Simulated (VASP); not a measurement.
# Zr2CO2 in VASP: single point with LDA

Aim: the single point of Zr2CO2 with LDA.

Program: VASP 6.6.1. These are calculated values, not measurements. Logs are shortened: lines on timing, memory, paths and dates and some standing lists are left out, and cuts for length are marked.

## 1. The cell of the first run

The cell holds a slab with vacuum, 5 atoms: a = 3.221 Å, b = 3.221 Å, c = 25.800 Å, α = 90.00°, β = 90.00°, γ = 120.00°.

## 2. Single point, LDA

Input file INCAR:

```
PREC = Accurate
ENCUT = 520
EDIFF = 1E-6
ISMEAR = 0
SIGMA = 0.04
LREAL = F
LASPH = T
NELM = 120
ALGO = Normal
ISIF = 2
LWAVE = F
LCHARG = T
LDIPOL = T
IDIPOL = 3
DIPOL = 0.5 0.5 0.617
GGA = CA
LELF = T
LVHAR = T
LVACPOTAV = T
NBANDS = 28
GGA_COMPAT = F
NELMDL = -8
```

Input file KPOINTS:

```
regular mesh
0
Gamma
  12 12 1
```

Input file POSCAR:

```
Zr2CO2
1.0
    3.2207487158      0.0000000000      0.0000000000
   -1.6103743579      2.7892502071      0.0000000000
    0.0000000000      0.0000000000     25.8000000000
O Zr C
2 2 1
Direct
    0.3333333333      0.6666666667      0.5273286204
    0.6666666667      0.3333333333      0.7060439747
    0.6666666667      0.3333333333      0.5628489698
    0.3333333333      0.6666666667      0.6703754889
    0.0000000000      0.0000000000      0.6166144540
```

Potentials or basis: VASP PAW LDA potentials, release 64 (O, Zr_sv, C).

On the command line:

```
> cat potpaw_LDA.64/O/POTCAR potpaw_LDA.64/Zr_sv/POTCAR potpaw_LDA.64/C/POTCAR > POTCAR
> mpirun -np 1 vasp_std > vasp.out
```

OUTCAR:

```text
PREC = Accurate
   ENCUT = 520
   EDIFF = 1E-6
   ISMEAR = 0
   LREAL = F
   LASPH = T
   NELM = 120
   ISIF = 2
   GGA = CA
   NELMDL = -8

 ion  position               nearest neighbor table
   1  0.333  0.667  0.527-   3 2.07   3 2.07   3 2.07
   2  0.667  0.333  0.706-   4 2.07   4 2.07   4 2.07
   3  0.667  0.333  0.563-   1 2.07   1 2.07   1 2.07   5 2.32   5 2.32   5 2.32   4 3.34   4 3.34
                             4 3.34
   4  0.333  0.667  0.670-   2 2.07   2 2.07   2 2.07   5 2.32   5 2.32   5 2.32   3 3.34   3 3.34
                             3 3.34
   5  0.000  0.000  0.617-   4 2.32   4 2.32   4 2.32   3 2.32   3 2.32   3 2.32

  LATTYP: Found a hexagonal cell.
 ALAT       =     3.2207487158
 C/A-ratio  =     8.0105597414

  Lattice vectors:

 A1 = (   3.2207487158,   0.0000000000,   0.0000000000)
 A2 = (  -1.6103743579,   2.7892502071,   0.0000000000)
 A3 = (   0.0000000000,   0.0000000000,  25.8000000000)

Analysis of symmetry for initial positions (statically):
=====================================================================
 Subroutine PRICEL returns:
 Original cell was already a primitive cell.

 Routine SETGRP: Setting up the symmetry group for a
 hexagonal supercell.

 Subroutine GETGRP returns: Found  6 space group operations
 (whereof  6 operations were pure point group operations)
 out of a pool of 24 trial point group operations.

The static configuration has the point symmetry C_3v.

Analysis of symmetry for dynamics (positions and initial velocities):
=====================================================================
 Subroutine PRICEL returns:
 Original cell was already a primitive cell.

 Routine SETGRP: Setting up the symmetry group for a
 hexagonal supercell.

 Subroutine GETGRP returns: Found  6 space group operations
 (whereof  6 operations were pure point group operations)
 out of a pool of 24 trial point group operations.

The dynamic configuration has the point symmetry C_3v.

 Subroutine INISYM returns: Found  6 space group operations
 (whereof  6 operations are pure point group operations),
 and found     1 'primitive' translations

----------------------------------------------------------------------------------------

                                     Primitive cell

  volume of cell :     231.7736

  direct lattice vectors                    reciprocal lattice vectors
     3.220748716  0.000000000  0.000000000     0.310486812  0.179259644  0.000000000
    -1.610374358  2.789250207  0.000000000     0.000000000  0.358519289  0.000000000
     0.000000000  0.000000000 25.800000000     0.000000000  0.000000000  0.038759690

  length of vectors
     3.220748716  3.220748716 25.800000000     0.358519289  0.358519289  0.038759690

  position of ions in fractional coordinates (direct lattice)
     0.333333333  0.666666667  0.527328620
     0.666666667  0.333333333  0.706043975
     0.666666667  0.333333333  0.562848970
     0.333333333  0.666666667  0.670375489
     0.000000000  0.000000000  0.616614454

  ion indices of the primitive-cell ions
   primitive index   ion index
                 1           1
                 2           2
                 3           3
                 4           4
                 5           5

----------------------------------------------------------------------------------------

 KPOINTS: regular mesh

Automatic generation of k-mesh.
 Grid dimensions read from file:
 generate k-points for:   12   12    1

 Generating k-lattice:

  Cartesian coordinates                     Fractional coordinates (reciprocal lattice)
     0.025873901  0.014938304  0.000000000     0.083333333 -0.000000000  0.000000000
     0.000000000  0.029876607  0.000000000     0.000000000  0.083333333  0.000000000
     0.000000000  0.000000000  0.038759690     0.000000000  0.000000000  1.000000000

  Length of vectors
     0.029876607  0.029876607  0.038759690

  Shift w.r.t. Gamma in fractional coordinates (k-lattice)
     0.000000000  0.000000000  0.000000000

 Subroutine IBZKPT returns following result:
 ===========================================

 Found     19 irreducible k-points:

 Following reciprocal coordinates:
            Coordinates               Weight
  0.000000  0.000000  0.000000      1.000000
  0.083333  0.000000  0.000000      6.000000
  0.166667  0.000000  0.000000      6.000000
  0.250000 -0.000000  0.000000      6.000000
  0.333333  0.000000  0.000000      6.000000
  0.416667  0.000000  0.000000      6.000000
[... 11 lines left out ...]
  0.333333  0.250000  0.000000     12.000000
  0.333333  0.333333  0.000000      2.000000
   k-points           NKPTS =     19   k-points in BZ     NKDIM =     19   number of bands    NBANDS=     28
   number of dos      NEDOS =    301   number of ions     NIONS =      5
   total plane-waves  NPLWV = 110592
   dimension x,y,z NGX =    24 NGY =   24 NGZ =  192
   dimension x,y,z NGXF=    48 NGYF=   48 NGZF=  384
   ions per type =               2   2   1
   NGX,Y,Z   is equivalent  to a cutoff of  12.39, 12.39, 12.37 a.u.
   NGXF,Y,Z  is equivalent  to a cutoff of  24.78, 24.78, 24.74 a.u.
 SYSTEM =  unknown system
   PREC   = accura    normal or accurate (medium, high low for compatibility)
   ISTART =      0    job   : 0-new  1-cont  2-samecut
   ICHARG =      2    charge: 1-file 2-atom 10-const
   ISPIN  =      1    spin polarized calculation?
   LNONCOLLINEAR =      F non collinear calculations
   LSORBIT =      F    spin-orbit coupling
   LASPH  =      T    aspherical Exc in radial PAW
   ENCUT  =  520.0 eV  38.22 Ry    6.18 a.u.   5.99  5.99 47.97*2*pi/ulx,y,z
   NELM   =    120;   NELMIN=  2; NELMDL= -8     # of ELM steps
   EDIFF  = 0.1E-05   stopping-criterion for ELM
   LREAL  =      F    real-space projection
   EDIFFG = 0.1E-04   stopping-criterion for IOM
   NSW    =      0    number of steps for IOM
   IBRION =     -1    ionic relax: 0-MD 1-quasi-New 2-CG
   NFREE  =      0    steps in history (QN), initial steepest desc. (CG)
   ISIF   =      2    stress and relaxation
   ISYM   =      2    0-nonsym 1-usesym 2-fastsym
   POTIM  = 0.5000    time-step for ionic-motion
   TEBEG  =    0.0;   TEEND  =   0.0 temperature during run
   PSTRESS=    0.0 pullay stress
   NELECT =      40.0000    total number of electrons
   NUPDOWN=      -1.0000    fix difference up-down
   EMIN   =  10.00;   EMAX   =-10.00  energy-range for DOS
   EFERMI =   0.00;   METHOD = LEGACY
   ISMEAR =     0;   SIGMA  =   0.04  broadening in eV -4-tet -1-fermi 0-gaus
   EFERMI_NEDOS =   21; number of points for ismear=-14 and -15
   IALGO  =     38    algorithm
   IMIX   =      4    mixing-type and parameters
     AMIX     =   0.40;   BMIX     =  1.00
     AMIX_MAG =   1.60;   BMIX_MAG =  1.00
  volume/ion in A,a.u.               =      46.35       312.82
  Fermi-wavevector in a.u.,A,eV,Ry     =   0.911465  1.722420 11.303299  0.830769
  Thomas-Fermi vector in A             =   2.035748
   LORBIT       =      0    0 simple, 1 ext, 2 COOP (PROOUT), +10 PAW based schemes
   GGA     = CA    functional components
   LHFCALC =     F    Hartree Fock is set to
   AEXX    =    0.0000 exact exchange contribution
   IVDW    =     0    specifies the selected vdW correction
   LEPSILON=     F    determine dielectric tensor
   LRPA    =     F    only Hartree local field effects (RPA)
 non-spin polarized calculation
 Gauss-broadening in eV      SIGMA  =   0.04
  energy-cutoff  :      520.00
  volume of cell :      231.77
 maximum number of plane-waves:      6292
 NGX is ok and might be reduce to    24
   NGX = 11   NGY = 11   NGZ = 95

 dipolmoment           0.000000      0.000000     -0.000001 electrons x Angstroem

 number of electron      40.0000006 magnetization

 dipolmoment           0.000000      0.000000      0.001558 electrons x Angstroem

 Free energy of the ion-electron system (eV)
  ---------------------------------------------------
  ext. energy  EPLUGINS =         0.00000000
  ---------------------------------------------------
  free energy    TOTEN  =       -51.44132752 eV

  energy without entropy =      -51.44132752  energy(sigma->0) =      -51.44132752

 E-fermi :  -1.7523     XC(G=0):  -3.5745

 val. band max:       -1.9836187118   @ k =   0.0000   0.0000   0.0000
 cond. band min:      -1.1553180455   @ k =   0.5000  -0.0000   0.0000
 fundamental gap:      0.8283006663
 Fermi energy:        -1.7523105126

 k-point     1 :       0.0000    0.0000    0.0000
  band No.  band energies     occupation
      1     -50.2895      2.00000
      2     -50.2401      2.00000
      3     -28.9355      2.00000
      4     -28.5242      2.00000
      5     -28.1673      2.00000
      6     -28.1673      2.00000
[... 20 lines left out ...]
     27       2.5517      0.00000
     28       3.2691      0.00000

 k-point     2 :       0.0833    0.0000    0.0000
  band No.  band energies     occupation
      1     -50.2811      2.00000
      2     -50.2332      2.00000
      3     -28.9122      2.00000
      4     -28.5401      2.00000
      5     -28.2327      2.00000
      6     -28.2168      2.00000
[... 20 lines left out ...]
     27       2.7267      0.00000
     28       3.1958      0.00000

 k-point     3 :       0.1667    0.0000    0.0000
  band No.  band energies     occupation
      1     -50.2579      2.00000
      2     -50.2142      2.00000
      3     -28.8472      2.00000
      4     -28.6436      2.00000
      5     -28.4594      2.00000
      6     -28.3168      2.00000
[... 20 lines left out ...]
     27       3.1101      0.00000
     28       3.2065      0.00000

 k-point     4 :       0.2500   -0.0000    0.0000
  band No.  band energies     occupation
      1     -50.2256      2.00000
      2     -50.1886      2.00000
      3     -28.8807      2.00000
      4     -28.7885      2.00000
      5     -28.7185      2.00000
      6     -28.3395      2.00000
[... 20 lines left out ...]
     27       3.4285      0.00000
     28       3.7691      0.00000

 k-point     5 :       0.3333    0.0000    0.0000
  band No.  band energies     occupation
      1     -50.1923      2.00000
      2     -50.1636      2.00000
      3     -29.1396      2.00000
      4     -29.0375      2.00000
      5     -28.6378      2.00000
      6     -28.3544      2.00000
[... 20 lines left out ...]
     27       4.1901      0.00000
     28       4.2106      0.00000

 k-point     6 :       0.4167    0.0000    0.0000
  band No.  band energies     occupation
      1     -50.1668      2.00000
      2     -50.1462      2.00000
      3     -29.3278      2.00000
      4     -29.2261      2.00000
      5     -28.5481      2.00000
      6     -28.3970      2.00000
[... 308 lines left out ...]
      5     -28.6071      2.00000
      6     -28.5028      2.00000
[... 20 lines left out ...]
     27       4.3335      0.00000
     28       5.6558      0.00000

 k-point    17 :       0.2500    0.2500    0.0000
  band No.  band energies     occupation
      1     -50.1571      2.00000
      2     -50.1402      2.00000
      3     -29.1772      2.00000
      4     -29.1508      2.00000
      5     -28.6354      2.00000
      6     -28.5468      2.00000
[... 20 lines left out ...]
     27       4.2823      0.00000
     28       5.4186      0.00000

 k-point    18 :       0.3333    0.2500    0.0000
  band No.  band energies     occupation
      1     -50.1425      2.00000
      2     -50.1332      2.00000
      3     -29.2074      2.00000
      4     -29.1668      2.00000
      5     -28.7482      2.00000
      6     -28.6315      2.00000
[... 20 lines left out ...]
     27       4.5656      0.00000
     28       5.5083      0.00000

 k-point    19 :       0.3333    0.3333    0.0000
  band No.  band energies     occupation
      1     -50.1357      2.00000
      2     -50.1321      2.00000
      3     -29.1534      2.00000
      4     -29.1434      2.00000
      5     -28.8472      2.00000
      6     -28.7078      2.00000
[... 20 lines left out ...]
     27       5.0649      0.00000
     28       5.0666      0.00000

------------------------ aborting loop because EDIFF is reached ----------------------------------------

 vacuum level on the upper side and lower side of the slab       (xc-potential included)        -0.102        -0.120

  FORCE on cell =-STRESS in cart. coord.  units (eV):
  Direction    XX          YY          ZZ          XY          YZ          ZX
  --------------------------------------------------------------------------------------
  -------------------------------------------------------------------------------------
  Total        2.9975140      2.9975140      0.2076440     -0.0000000      0.0000000      0.0000000
  in kB       20.7208599     20.7208599      1.4353771     -0.0000000      0.0000000      0.0000000
  external PRESSURE =      14.2923656 kB  Pullay stress =       0.0000000 kB

 VOLUME and BASIS-vectors are now :
 -----------------------------------------------------------------------------
  energy-cutoff  :      520.00
  volume of cell :      231.77
      direct lattice vectors                 reciprocal lattice vectors
     3.220748716  0.000000000  0.000000000     0.310486812  0.179259644  0.000000000
    -1.610374358  2.789250207  0.000000000     0.000000000  0.358519289  0.000000000
     0.000000000  0.000000000 25.800000000     0.000000000  0.000000000  0.038759690

 POSITION                                       TOTAL-FORCE (eV/Angst)
 -----------------------------------------------------------------------------------
     -0.00000      1.85950     13.60508        -0.000000      0.000000     -0.115945
      1.61037      0.92975     18.21593         0.000000      0.000000      0.059861
      1.61037      0.92975     14.52150         0.000000     -0.000000      0.073862
     -0.00000      1.85950     17.29569         0.000000     -0.000000     -0.021536
      0.00000      0.00000     15.90865         0.000000     -0.000000      0.003758
 -----------------------------------------------------------------------------------
    total drift:                                0.000000     -0.000000      0.000321

  FREE ENERGIE OF THE ION-ELECTRON SYSTEM (eV)
  ---------------------------------------------------
  free  energy   TOTEN  =       -51.4413275159 eV

  energy  without entropy=      -51.4413275159  energy(sigma->0) =      -51.44132752

 vacuum level on the upper side and lower side of the slab         3.667         3.635
```

Wall time 4.2 min (1 thread of Intel Xeon (Emerald Rapids), shared host); peak memory 0.33 GiB.

Results:

```
Free energy                            : -51.4413 eV
Largest force                          : 0.116 eV/Å
Band gap on the k mesh                 : 0.83 eV (least direct gap 1.81 eV)
Ionisation potential of the upper face : 5.65 eV
```

Forces in eV/Å, atoms in the order of the input:
```
O    0.000  0.000 -0.116
O    0.000  0.000  0.060
Zr   0.000  0.000  0.074
Zr   0.000  0.000 -0.022
C    0.000  0.000  0.004
```

Levels at points of the mesh, in eV from the valence-band top:
```tsv
k point	band 17	band 18	band 19	band 20	band 21	band 22	band 23	band 24
(0.00, 0.00, 0.00)	-4.54	-1.35	0.00	0.00	1.88	1.88	2.28	3.33
(0.50, 0.00, 0.00)	-3.64	-2.97	-1.43	-0.98	0.83	3.13	4.17	4.58
```
